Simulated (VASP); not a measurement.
Level of theory: PBE GGA, VASP's PBE PAW potentials (set 64) (plane waves; VASP).

The input files of a VASP run:

**INCAR**
```
# general
SYSTEM   =  PtTe
PREC     =  Accurate
ENCUT    =  400
LREAL    =  .FALSE.
LASPH    =  .TRUE.
ICHARG   =  11   # fixed density

# electronic loop
EDIFF    =  1E-7   # SCF stop (eV)
NELM     =  100   # most electronic steps
ALGO     =  Normal   # blocked Davidson
LMAXMIX  =  6   # l cut-off of mixed one-centre charges

# smearing
ISMEAR   =  0   # Gaussian
SIGMA    =  0.05   # width (eV)

# functional
GGA      =  PE

# output
LWAVE    =  .FALSE.
LCHARG   =  .FALSE.
LORBIT   =  11
```

KPOINTS:
```
k-points along high-symmetry lines
15
Line-mode
Reciprocal
  0.000000   0.000000   0.000000 ! GAMMA
 -0.500000  -0.500000   0.000000 ! X

 -0.500000  -0.500000   0.000000 ! X
 -0.375000  -0.375000   0.250000 ! U

 -0.375000  -0.000000   0.375000 ! K
  0.000000   0.000000   0.000000 ! GAMMA

  0.000000   0.000000   0.000000 ! GAMMA
  0.000000   0.000000   0.500000 ! L

  0.000000   0.000000   0.500000 ! L
 -0.500000  -0.250000   0.250000 ! W

 -0.500000  -0.250000   0.250000 ! W
 -0.500000  -0.500000   0.000000 ! X
```

**POSCAR**
```
PtTe
1
    0.0000000000     3.0131597560     3.0131597560
    3.0131597560     0.0000000000     3.0131597560
    3.0131597560     3.0131597560     0.0000000000
Pt Te
1 1
Direct
  0.0000000000   0.0000000000   0.0000000000
  0.2500000000   0.2500000000   0.2500000000
```

POTCAR, in this order: Pt Te (PBE.64 set). Program: vasp_std. Read from the step before: CHGCAR.

Output of the run:

### OSZICAR
```
       N       E                     dE             d eps       ncg     rms          rms(c)
DAV:   1     0.640839739060E+02    0.64084E+02   -0.59141E+03  2216   0.897E+02
DAV:   2    -0.738508637361E+01   -0.71469E+02   -0.64997E+02  2624   0.185E+02
DAV:   3    -0.968296841882E+01   -0.22979E+01   -0.22761E+01  2592   0.347E+01
DAV:   4    -0.971492746753E+01   -0.31959E-01   -0.31949E-01  3112   0.448E+00
DAV:   5    -0.971516874011E+01   -0.24127E-03   -0.24126E-03  2732   0.301E-01
DAV:   6    -0.971517651962E+01   -0.77795E-05   -0.77798E-05  3216   0.417E-02
DAV:   7    -0.971517665988E+01   -0.14027E-06   -0.14028E-06  2308   0.376E-03
DAV:   8    -0.971517666664E+01   -0.67598E-08   -0.68068E-08  2008   0.763E-04
   1 F= -.97151767E+01 E0= -.97147319E+01  d E =-.889457E-03
```

OUTCAR:
```
 val. band max:        6.4761133831   @ k =  -0.1071  -0.0536   0.4464

 cond. band min:       6.4845905075   @ k =  -0.1607   0.0000   0.1607



 k-point     1 :       0.0000    0.0000    0.0000
  band No.  band energies     occupation
      1      -6.6693      2.00000
      2       1.2599      2.00000
      3       1.2599      2.00000
      4       1.2599      2.00000
      5       3.3267      2.00000
      6       3.3267      2.00000
      7       7.8893      0.00000
      8       8.7032      0.00000
      9       8.7032      0.00000
     10       8.7032      0.00000
     11      11.7695      0.00000
     12      11.7695      0.00000

 k-point     2 :      -0.0357   -0.0357    0.0000
  band No.  band energies     occupation
      1      -6.6570      2.00000
      2       1.2424      2.00000
      3       1.2671      2.00000
      4       1.2671      2.00000
      5       3.3192      2.00000
      6       3.3296      2.00000
      7       7.7890      0.00000
      8       8.6224      0.00000
      9       8.6224      0.00000
     10       8.8217      0.00000
     11      11.6550      0.00000
     12      11.8500      0.00000

 k-point     3 :      -0.0714   -0.0714    0.0000
  band No.  band energies     occupation
      1      -6.6203      2.00000
      2       1.1916      2.00000
      3       1.2887      2.00000
      4       1.2887      2.00000
      5       3.2970      2.00000
      6       3.3381      2.00000
      7       7.5706      0.00000
      8       8.4025      0.00000
      9       8.4025      0.00000
     10       9.0885      0.00000
     11      11.3779      0.00000
     12      12.0701      0.00000

 k-point     4 :      -0.1071   -0.1071    0.0000
  band No.  band energies     occupation
      1      -6.5604      2.00000
      2       1.1117      2.00000
      3       1.3247      2.00000
      4       1.3247      2.00000
      5       3.2622      2.00000
      6       3.3518      2.00000
      7       7.3068      0.00000
...
```

PtTe is a metal here: bands cross the Fermi level, so the "val. band max" and "cond. band min" lines only give the sampled levels nearest to it, not the edges of a gap. The density is held fixed in this step, so its total energy and stress have no physical meaning. Unless said otherwise, spin-orbit coupling is left out, though it shifts the bands of the heavy elements here.

The structure was generated: PtTe was put into the zinc blende type (F-43m), which need not be its known phase. It was relaxed first, which changed the volume by -14 %.
